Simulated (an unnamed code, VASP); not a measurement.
## NiTe2: VASP beside the unnamed code

One calculation is typed for both programs; each brings its own data sets. How far apart do they land? The cell is taken from a series of runs on this material, whose earlier steps may have relaxed, scaled, displaced or heated it; both programs get it as it stands.

Main program and level: unnamed code; plane waves, with VASP 6.6.1 beside it; PBEsol.

## Step 1: Starting point

The cell holds 3 atoms: 1 Ni and 2 Te. Its edges and angles: a = 3.701 Å, b = 3.701 Å, c = 30.424 Å, α = 90.0°, β = 90.0°, γ = 120.0°. It derives from NiTe2. Vacuum lies along c.

As a file:

```
Ni Te
1.0
     3.70120    0.00000    0.00000
    -1.85060    3.20534    0.00000
     0.00000    0.00000   30.42400
Ni Te
1 2
Direct
  0.00000 0.00000 0.32869
  0.33333 0.66667 0.37353
  0.66667 0.33333 0.28385
```

## Step 2: VASP: zone-centre phonons, PBEsol

Second derivatives magnify differences that forces hide, and they need a tight electronic threshold.

Lines of VASP's logs that name or quote its potential files are left out.

INCAR

```
SYSTEM = NiTe2
PREC = Accurate
ENCUT = 600
EDIFF = 1E-08
NELM = 120
ISMEAR = 1
SIGMA = 0.2
LREAL = .FALSE.
ALGO = Normal
GGA = PS
NBANDS = 17
LASPH = .TRUE.
LORBIT = 11
LWAVE = .FALSE.
LCHARG = .FALSE.
ISIF = 2
IBRION = 8
GGA_COMPAT = .FALSE.
NELMDL = -8
KPAR = 2
```

POSCAR

```
NiTe2
1.0
    3.7012049514      0.0000000000      0.0000000000
   -1.8506024757      3.2053375125      0.0000000000
    0.0000000000      0.0000000000     30.4240000000
Ni Te
1 2
Direct
    0.0000000000      0.0000000000      0.3286878780
    0.3333333333      0.6666666667      0.3735279717
    0.6666666667      0.3333333333      0.2838477843
```

KPOINTS

```
Automatic mesh
0
Gamma
18 18 1
0 0 0
```

PAW data sets: Ni and Te (PBE family, release 64).

Run with:

```
mpirun -np 2 vasp_std
```

Numbers of over 12 decimals in the logs are rounded to 6 here.

The log of the run:

```text
[banner, memory and clock lines left out]
running    2 mpi-ranks, on    1 nodes
 distrk:  each k-point on    1 cores,    2 groups
 distr:  one band on    1 cores,    1 groups

 POSCAR found type information on POSCAR NiTe
 POSCAR found :  2 types and       3 ions
|                                                                             |
|               ----> ADVICE to this user running VASP <----                  |
|                                                                             |
|     You enforced a specific xc type in the INCAR file but a different       |
|     [... a line on the potential file left out ...]
|     I HOPE YOU KNOW WHAT YOU ARE DOING!                                     |
|                                                                             |

 LDA part: xc-table for (Slater+PW92), standard interpolation
 POSCAR, INCAR and KPOINTS ok, starting setup
 FFT: planning ... GRIDC
 FFT: planning ... GRID_SOFT
 FFT: planning ... GRID
 WAVECAR not read
 entering main loop
       N       E                     dE             d eps       ncg     rms          rms(c)
DAV:   1     0.143703905352E+03    0.14370E+03   -0.73122E+03  1258   0.101E+03
DAV:   2    -0.912282092096E+00   -0.14462E+03   -0.13891E+03  1644   0.208E+02
DAV:   3    -0.145688537341E+02   -0.13657E+02   -0.13518E+02  1644   0.694E+01
DAV:   4    -0.150211970962E+02   -0.45234E+00   -0.44154E+00  1931   0.132E+01
DAV:   5    -0.150284554958E+02   -0.72584E-02   -0.72525E-02  1994   0.147E+00
DAV:   6    -0.150286374067E+02   -0.18191E-03   -0.18191E-03  1952   0.158E-01
DAV:   7    -0.150286435527E+02   -0.61460E-05   -0.61459E-05  2012   0.270E-02
DAV:   8    -0.150286437827E+02   -0.23002E-06   -0.22972E-06  2010   0.389E-03    0.153E+01
DAV:   9    -0.204224787466E+02   -0.53938E+01   -0.54468E+01  1317   0.140E+02    0.253E+01
DAV:  10    -0.144489872572E+02    0.59735E+01   -0.90283E+00  1582   0.661E+01    0.887E+00
DAV:  11    -0.140078059287E+02    0.44118E+00   -0.82041E+00  1739   0.601E+01    0.777E+00
DAV:  12    -0.135967202094E+02    0.41109E+00   -0.19645E+00  1522   0.239E+01    0.201E+00
DAV:  13    -0.136012642526E+02   -0.45440E-02   -0.16690E-01  1792   0.527E+00    0.191E+00
DAV:  14    -0.135924416390E+02    0.88226E-02   -0.23534E-02  1606   0.267E+00    0.880E-01
[...]
DAV:  28    -0.135908345273E+02   -0.47270E-06   -0.28740E-09  1296   0.673E-04    0.464E-04
DAV:  29    -0.135908350129E+02   -0.48561E-06   -0.59192E-09  1220   0.813E-04    0.498E-04
DAV:  30    -0.135908352655E+02   -0.25256E-06   -0.31202E-10  1220   0.362E-04    0.456E-04
DAV:  31    -0.135908353594E+02   -0.93935E-07    0.13201E-09  1246   0.210E-04    0.141E-04
DAV:  32    -0.135908354222E+02   -0.62726E-07    0.18257E-09  1133   0.881E-05    0.641E-05
DAV:  33    -0.135908354496E+02   -0.27493E-07    0.21764E-09  1133   0.881E-05    0.423E-05
DAV:  34    -0.135908354658E+02   -0.16192E-07    0.22351E-09  1115   0.835E-05    0.917E-06
DAV:  35    -0.135908354710E+02   -0.51871E-08    0.22922E-09  1132   0.249E-05
   1 F= -.13590835E+02 E0= -.13590538E+02  d E =-.891895E-03
 Linear response reoptimize wavefunctions to high precision
DAV:   1    -0.135908354725E+02   -0.14743E-08    0.23105E-09  1151   0.132E-05
DAV:   2    -0.135908354725E+02   -0.50022E-10    0.23124E-09  1149   0.472E-06
DAV:   3    -0.135908354725E+02    0.56389E-10    0.23152E-09  1056   0.286E-06
 Linear response DOF=           4
 Linear response progress:
  Degree of freedom:   1/  4
       N       E                     dE             d eps       ncg     rms          rms(c)
RMM:   1    -0.191035706600E+00   -0.19104E+00   -0.11466E-01  5219   0.252E+00
RMM:   2    -0.185574761759E+00    0.54609E-02   -0.39803E-03  4411   0.693E-01    0.218E-01
RMM:   3    -0.185645190115E+00   -0.70428E-04   -0.42303E-04  4664   0.148E-01    0.129E-01
RMM:   4    -0.186140943031E+00   -0.49575E-03   -0.20029E-04  4910   0.106E-01    0.106E-02
RMM:   5    -0.186161422839E+00   -0.20480E-04   -0.62339E-06  5029   0.246E-02    0.113E-02
RMM:   6    -0.186158339497E+00    0.30833E-05   -0.32607E-06  4237   0.213E-02    0.712E-03
RMM:   7    -0.186144946072E+00    0.13393E-04   -0.61594E-07  4266   0.817E-03    0.157E-03
RMM:   8    -0.186146030022E+00   -0.10839E-05   -0.84599E-08  4867   0.334E-03    0.693E-04
RMM:   9    -0.186142341390E+00    0.36886E-05   -0.20857E-08  5311   0.975E-04    0.515E-04
RMM:  10    -0.186143145142E+00   -0.80375E-06    0.35583E-09  4495   0.865E-04    0.200E-04
RMM:  11    -0.186142952568E+00    0.19257E-06    0.21155E-09  5371   0.239E-04    0.423E-05
RMM:  12    -0.186142864826E+00    0.87743E-07    0.19745E-09  5636   0.834E-05    0.173E-05
RMM:  13    -0.186142929765E+00   -0.64940E-07    0.11850E-09  5572   0.267E-05    0.565E-06
RMM:  14    -0.186142902211E+00    0.27554E-07   -0.35466E-09  5670   0.102E-05    0.194E-06
RMM:  15    -0.186142900486E+00    0.17255E-08   -0.22836E-09  5243   0.536E-06    0.797E-07
 first order change of Fermi-energy   0.97156E-03
 force on displaced ion       1 direction 1 :  -9.778   0.000   0.000
 Linear response progress:
  Degree of freedom:   2/  4
       N       E                     dE             d eps       ncg     rms          rms(c)
RMM:   1    -0.202078641457E+00   -0.20208E+00   -0.11051E-01  2226   0.251E+00
RMM:   2    -0.196196133747E+00    0.58825E-02   -0.39566E-03  1796   0.714E-01    0.221E-01
RMM:   3    -0.196202991235E+00   -0.68575E-05   -0.77763E-04  2081   0.188E-01    0.131E-01
RMM:   4    -0.196516743324E+00   -0.31375E-03   -0.29832E-04  2123   0.116E-01    0.477E-02
RMM:   5    -0.196657885634E+00   -0.14114E-03   -0.90534E-05  2205   0.577E-02    0.800E-03
RMM:   6    -0.196684612358E+00   -0.26727E-04   -0.30975E-06  2122   0.146E-02    0.632E-03
RMM:   7    -0.196684897347E+00   -0.28499E-06   -0.16088E-06  1851   0.153E-02    0.593E-03
RMM:   8    -0.196684037669E+00    0.85968E-06   -0.47776E-07  1775   0.848E-03    0.791E-04
RMM:   9    -0.196681624328E+00    0.24133E-05   -0.12171E-07  2246   0.233E-03    0.587E-04
RMM:  10    -0.196680342533E+00    0.12818E-05   -0.51450E-09  2258   0.522E-04    0.457E-04
RMM:  11    -0.196678033585E+00    0.23089E-05   -0.41868E-09  2164   0.494E-04    0.112E-04
RMM:  12    -0.196678157944E+00   -0.12436E-06    0.82916E-09  2195   0.225E-04    0.583E-05
RMM:  13    -0.196678063233E+00    0.94710E-07    0.17734E-08  2141   0.135E-04    0.261E-05
RMM:  14    -0.196678040443E+00    0.22790E-07    0.32247E-08  2248   0.482E-05    0.149E-05
RMM:  15    -0.196678097086E+00   -0.56642E-07    0.12670E-08  2173   0.524E-05    0.875E-06
RMM:  16    -0.196678059758E+00    0.37328E-07   -0.76220E-09  2269   0.197E-05    0.531E-06
RMM:  17    -0.196678088940E+00   -0.29182E-07   -0.86078E-09  2353   0.211E-05    0.223E-06
RMM:  18    -0.196678088838E+00    0.10185E-09    0.40812E-09  2053   0.524E-06    0.168E-06
 first order change of Fermi-energy   0.21034E-02
 force on displaced ion       1 direction 3 :   0.000   0.000 -10.417
 Linear response progress:
  Degree of freedom:   3/  4
       N       E                     dE             d eps       ncg     rms          rms(c)
RMM:   1    -0.399973530343E-01   -0.39997E-01    0.44111E-02 13535   0.120E+00
RMM:   2    -0.391829599070E-01    0.81439E-03   -0.30148E-03  8216   0.522E-01    0.661E-02
RMM:   3    -0.392962795967E-01   -0.11332E-03   -0.38266E-04  8728   0.124E-01    0.416E-02
RMM:   4    -0.392799860918E-01    0.16294E-04   -0.21079E-05  9206   0.333E-02    0.320E-02
RMM:   5    -0.392671508445E-01    0.12835E-04   -0.64891E-06  9601   0.192E-02    0.296E-03
RMM:   6    -0.392623939715E-01    0.47569E-05   -0.57396E-07  9899   0.456E-03    0.119E-03
RMM:   7    -0.392600413698E-01    0.23526E-05   -0.11259E-07  8314   0.330E-03    0.149E-03
RMM:   8    -0.392561080438E-01    0.39333E-05   -0.12579E-07  7976   0.234E-03    0.223E-04
RMM:   9    -0.392553443648E-01    0.76368E-06   -0.54391E-08  9881   0.628E-04    0.239E-04
RMM:  10    -0.392555358905E-01   -0.19153E-06    0.23931E-08 10121   0.186E-04    0.147E-04
RMM:  11    -0.392555234378E-01    0.12453E-07    0.19651E-08  9941   0.908E-05    0.180E-05
RMM:  12    -0.392554243987E-01    0.99039E-07    0.83954E-09 10259   0.350E-05    0.811E-06
RMM:  13    -0.392554273189E-01   -0.29202E-08   -0.69309E-09 10097   0.174E-05    0.349E-06
 first order change of Fermi-energy   0.12330E-03
 force on displaced ion       2 direction 1 :  -5.169   0.001  -0.000
 Linear response progress:
  Degree of freedom:   4/  4
       N       E                     dE             d eps       ncg     rms          rms(c)
RMM:   1    -0.818360609207E-01   -0.81836E-01    0.53805E-02  2818   0.128E+00
RMM:   2    -0.803447634048E-01    0.14913E-02   -0.29321E-03  1920   0.502E-01    0.970E-02
RMM:   3    -0.803519779526E-01   -0.72145E-05   -0.52030E-04  1818   0.212E-01    0.106E-01
RMM:   4    -0.803755449957E-01   -0.23567E-04   -0.27271E-04  1738   0.198E-01    0.784E-02
RMM:   5    -0.803031970560E-01    0.72348E-04   -0.35460E-05  1686   0.749E-02    0.533E-02
RMM:   6    -0.802847451999E-01    0.18452E-04   -0.22766E-05  2173   0.314E-02    0.104E-02
RMM:   7    -0.802841630396E-01    0.58216E-06   -0.30378E-06  2176   0.110E-02    0.437E-03
RMM:   8    -0.802859936092E-01   -0.18306E-05   -0.28706E-07  2228   0.320E-03    0.269E-03
RMM:   9    -0.802876888409E-01   -0.16952E-05   -0.11095E-07  2139   0.209E-03    0.573E-04
RMM:  10    -0.802884826918E-01   -0.79385E-06   -0.11867E-08  2239   0.521E-04    0.664E-04
RMM:  11    -0.802904845684E-01   -0.20019E-05   -0.10316E-08  2229   0.307E-04    0.240E-04
RMM:  12    -0.802917388695E-01   -0.12543E-05   -0.52998E-09  1962   0.459E-04    0.251E-04
RMM:  13    -0.802926969727E-01   -0.95810E-06    0.13045E-08  2258   0.251E-04    0.551E-05
RMM:  14    -0.802930295102E-01   -0.33254E-06    0.10105E-07  2130   0.908E-05    0.281E-05
RMM:  15    -0.802931576282E-01   -0.12812E-06    0.53791E-08  2259   0.832E-05    0.123E-05
RMM:  16    -0.802931879402E-01   -0.30312E-07    0.34574E-09  2352   0.420E-05    0.145E-05
RMM:  17    -0.802931721126E-01    0.15828E-07    0.55613E-09  2380   0.387E-05    0.129E-05
RMM:  18    -0.802931899643E-01   -0.17852E-07   -0.12840E-08  2122   0.155E-05    0.624E-06
RMM:  19    -0.802932040710E-01   -0.14107E-07   -0.13127E-09  2371   0.206E-05    0.493E-06
RMM:  20    -0.802932065681E-01   -0.24971E-08   -0.84453E-09  2109   0.836E-06    0.227E-06
 first order change of Fermi-energy  -0.57497E+00
 force on displaced ion       2 direction 3 :  -0.000  -0.000  -7.066
 Linear response finished
```

Parts of OUTCAR (step 2):

```text
ion  position               nearest neighbor table
   1  0.000  0.000  0.329-   3 2.54   2 2.54   3 2.54   2 2.54   3 2.54   2 2.54
   2  0.333  0.667  0.374-   1 2.54   1 2.54   1 2.54   3 3.47   3 3.47   3 3.47
   3  0.667  0.333  0.284-   1 2.54   1 2.54   1 2.54   2 3.47   2 3.47   2 3.47

  LATTYP: Found a hexagonal cell.
 ALAT       =     3.7012049514
 C/A-ratio  =     8.2200257482

 Subroutine GETGRP returns: Found 12 space group operations
 (whereof  6 operations were pure point group operations)

The static configuration has the point symmetry C_3v.
 The point group associated with its full space group is D_3d.

 Found     37 irreducible k-points:

   k-points           NKPTS =     37   k-points in BZ     NKDIM =     37   number of bands    NBANDS=     17

   dimension x,y,z NGX =    30 NGY =   30 NGZ =  250
   dimension x,y,z NGXF=    60 NGYF=   60 NGZF=  500

   ENCUT  =  600.0 eV  44.10 Ry    6.64 a.u.   7.39  7.39 60.76*2*pi/ulx,y,z

   NELECT =      22.0000    total number of electrons

 k-points in reciprocal lattice and weights: Automatic mesh
   0.00000000  0.00000000  0.00000000       0.003
   0.05555556  0.00000000  0.00000000       0.019
   0.11111111  0.00000000  0.00000000       0.019
   0.16666667  0.00000000  0.00000000       0.019
   0.22222222  0.00000000  0.00000000       0.019
   0.27777778  0.00000000  0.00000000       0.019
   0.33333333  0.00000000  0.00000000       0.019
   0.38888889  0.00000000  0.00000000       0.019
   0.44444444  0.00000000  0.00000000       0.019
[...]
0.33333333  0.27777778  0.00000000       0.037
   0.33333333  0.33333333  0.00000000       0.006

 average (electrostatic) potential at core
       1 -93.8908       2 -96.7712       3 -96.7712

  Total       -0.0018777     -0.0018777      0.0311003      0.0000000      0.0000000      0.0000000
  in kB       -0.0083348     -0.0083348      0.1380517      0.0000000      0.0000000      0.0000000
  external PRESSURE =       0.0404607 kB  Pullay stress =       0.0000000 kB

  energy-cutoff  :      600.00
  volume of cell :      360.94
      direct lattice vectors                 reciprocal lattice vectors
     3.701204951  0.000000000  0.000000000     0.270182282  0.155989813  0.000000000
    -1.850602476  3.205337512  0.000000000     0.000000000  0.311979627  0.000000000
     0.000000000  0.000000000 30.424000000     0.000000000  0.000000000  0.032868788

 POSITION                                       TOTAL-FORCE (eV/Angst)
 -----------------------------------------------------------------------------------
      0.00000      0.00000     10.00000        -0.000000      0.000000     -0.000000
     -0.00000      2.13689     11.36422        -0.000000     -0.000000      0.015141
      1.85060      1.06845      8.63578         0.000000      0.000000     -0.015141
 -----------------------------------------------------------------------------------
    total drift:                                0.000000      0.000000      0.000065

 Eigenvectors and eigenvalues of the dynamical matrix
 ----------------------------------------------------

   1 f  =    7.306859 THz    45.910349 2PiTHz  243.730581 cm-1    30.218727 meV
             X         Y         Z           dx          dy          dz
      0.000000  0.000000 10.000000    -0.000000   -0.000000    0.901367
     -0.000000  2.136892 11.364215     0.000000    0.000000   -0.306217
      1.850602  1.068446  8.635785     0.000000    0.000000   -0.306217

   2 f  =    7.075129 THz    44.454344 2PiTHz  236.000886 cm-1    29.260368 meV
             X         Y         Z           dx          dy          dz
      0.000000  0.000000 10.000000    -0.901909    0.000003   -0.000000
     -0.000000  2.136892 11.364215     0.305418   -0.000001   -0.000000
      1.850602  1.068446  8.635785     0.305418   -0.000001    0.000000

   3 f  =    7.075129 THz    44.454344 2PiTHz  236.000886 cm-1    29.260368 meV
             X         Y         Z           dx          dy          dz
      0.000000  0.000000 10.000000     0.000003    0.901909    0.000000
     -0.000000  2.136892 11.364215    -0.000001   -0.305418   -0.000000
      1.850602  1.068446  8.635785    -0.000001   -0.305418   -0.000000

   4 f  =    4.129647 THz    25.947337 2PiTHz  137.750194 cm-1    17.078840 meV
             X         Y         Z           dx          dy          dz
      0.000000  0.000000 10.000000     0.000000    0.000000   -0.000000
     -0.000000  2.136892 11.364215    -0.000000   -0.000000   -0.707107
      1.850602  1.068446  8.635785     0.000000    0.000000    0.707107

   5 f  =    3.234609 THz    20.323649 2PiTHz  107.894950 cm-1    13.377263 meV
             X         Y         Z           dx          dy          dz
      0.000000  0.000000 10.000000    -0.000000    0.000000   -0.000000
     -0.000000  2.136892 11.364215    -0.707107   -0.000016   -0.000000
      1.850602  1.068446  8.635785     0.707107    0.000016   -0.000000

   6 f  =    3.234609 THz    20.323649 2PiTHz  107.894950 cm-1    13.377263 meV
             X         Y         Z           dx          dy          dz
      0.000000  0.000000 10.000000    -0.000000   -0.000000   -0.000000
     -0.000000  2.136892 11.364215    -0.000016    0.707107   -0.000000
      1.850602  1.068446  8.635785     0.000016   -0.707107   -0.000000

   7 f/i=    0.003775 THz     0.023716 2PiTHz    0.125904 cm-1     0.015610 meV
             X         Y         Z           dx          dy          dz
      0.000000  0.000000 10.000000    -0.299724   -0.311008    0.000000
     -0.000000  2.136892 11.364215    -0.442547   -0.459208    0.000000
      1.850602  1.068446  8.635785    -0.442547   -0.459208    0.000000

   8 f/i=    0.003775 THz     0.023716 2PiTHz    0.125904 cm-1     0.015610 meV
             X         Y         Z           dx          dy          dz
      0.000000  0.000000 10.000000    -0.311008    0.299724    0.000000
     -0.000000  2.136892 11.364215    -0.459208    0.442547    0.000000
      1.850602  1.068446  8.635785    -0.459208    0.442547    0.000000

   9 f/i=    0.005256 THz     0.033023 2PiTHz    0.175314 cm-1     0.021736 meV
             X         Y         Z           dx          dy          dz
      0.000000  0.000000 10.000000    -0.000000    0.000000   -0.433056
     -0.000000  2.136892 11.364215    -0.000000    0.000000   -0.637363
      1.850602  1.068446  8.635785    -0.000000    0.000000   -0.637363

 ELASTIC MODULI CONTR FROM IONIC RELAXATION (kBar)
 Direction    XX          YY          ZZ          XY          YZ          ZX
 --------------------------------------------------------------------------------
 XX        -133.6688    -66.5294   -120.8682     -0.0000     52.3710      0.0000
 YY         -66.5294   -133.6688   -120.8682      0.0000    -52.3710     -0.0000
 ZZ        -120.8682   -120.8682   -145.9466     -0.0000      0.0000      0.0000
 XY          -0.0000      0.0000     -0.0000    -33.5697      0.0000     51.6157
 YZ          52.3710    -52.3710      0.0000      0.0000    -81.7025     -0.0000
 ZX           0.0000     -0.0000      0.0000     51.6157     -0.0000    -79.3628
 --------------------------------------------------------------------------------
```

This run has no spin polarisation, so a moment on Ni, if there is one, isn't seen.

[end of part 1 of 2]

[Lines on the potential files, build, host, timing and source positions are cut from VASP's logs without a mark.]

[Logs are printed without paths, hosts, clocks, repeated set-up lines and the standing remarks that a program may print on its own settings, such as how far it seeks lower states.]

[Hosts, paths, dates, database ids (printed as entryN), source tags and the programs' standing remarks are cut or masked in the printed files.]

[VASP runs that did not converge can be left out without a line of their own.]
